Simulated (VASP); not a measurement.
VASP input:

**INCAR**
```
SYSTEM = C
PREC = Accurate
ENCUT = 520
EDIFF = 1E-6
NELM = 100
ALGO = Normal
LREAL = .FALSE.
LASPH = .TRUE.
ISMEAR = 1
SIGMA = 0.1
GGA = PE
LWAVE = .FALSE.
LCHARG = .FALSE.
ISIF = 2
```

KPOINTS:
```
Automatic mesh
0
Gamma
11 11 4
0 0 0
```

### POSCAR
```
C
1
    1.2300117367    -2.1304633245     0.0000000000
    1.2300172935     2.1304050506     0.0000000000
    0.0000000000     0.0000000000     6.7099946372
C
4
Direct
  0.0000000000   0.0000000000   0.2500000000
  0.0000000000   0.0000000000   0.7500000000
  0.3333330000   0.6666670000   0.2500000000
  0.6666670000   0.3333330000   0.7500000000
```

POTCAR, in this order: C (PBE.64 set). Program: vasp_std.

### Question
One thing in the POSCAR is risky. Which, and does it do harm here?

### Answer
The risk: the lattice vectors carry noise near SYMPREC. Here it breaks the symmetry that VASP finds: 8 space group operations instead of 24, so 108 irreducible k-points instead of 48 and more work. The results hardly suffer: the run (PBE GGA, plane waves, VASP's PBE PAW potentials (set 64)) converges to nearly the same energy and pressure as with clean lattice vectors.
OSZICAR:
```
       N       E                     dE             d eps       ncg     rms          rms(c)
DAV:   1     0.490959663214E+02    0.49096E+02   -0.83496E+03  2592   0.123E+03
DAV:   2    -0.354750890598E+02   -0.84571E+02   -0.77873E+02  3664   0.230E+02
DAV:   3    -0.392093870303E+02   -0.37343E+01   -0.37047E+01  3304   0.488E+01
DAV:   4    -0.392524324875E+02   -0.43045E-01   -0.43004E-01  3236   0.615E+00
DAV:   5    -0.392533599696E+02   -0.92748E-03   -0.92724E-03  3196   0.878E-01    0.900E+00
DAV:   6    -0.374193538254E+02    0.18340E+01   -0.18049E+00  3028   0.937E+00    0.527E+00
DAV:   7    -0.368374729307E+02    0.58188E+00   -0.19946E+00  3064   0.996E+00    0.142E+00
DAV:   8    -0.368447938676E+02   -0.73209E-02   -0.60021E-02  3004   0.169E+00    0.102E-01
DAV:   9    -0.368447267361E+02    0.67131E-04   -0.12453E-03  3248   0.290E-01    0.568E-02
DAV:  10    -0.368449230584E+02   -0.19632E-03   -0.26739E-04  3156   0.142E-01    0.310E-02
DAV:  11    -0.368449212463E+02    0.18121E-05   -0.30518E-06  2980   0.152E-02    0.297E-03
DAV:  12    -0.368449214931E+02   -0.24676E-06   -0.40708E-07  2232   0.593E-03
   1 F= -.36844921E+02 E0= -.36845001E+02  d E =0.239490E-03
```

The compound is C in the graphite structure. The cell was not relaxed at this level.
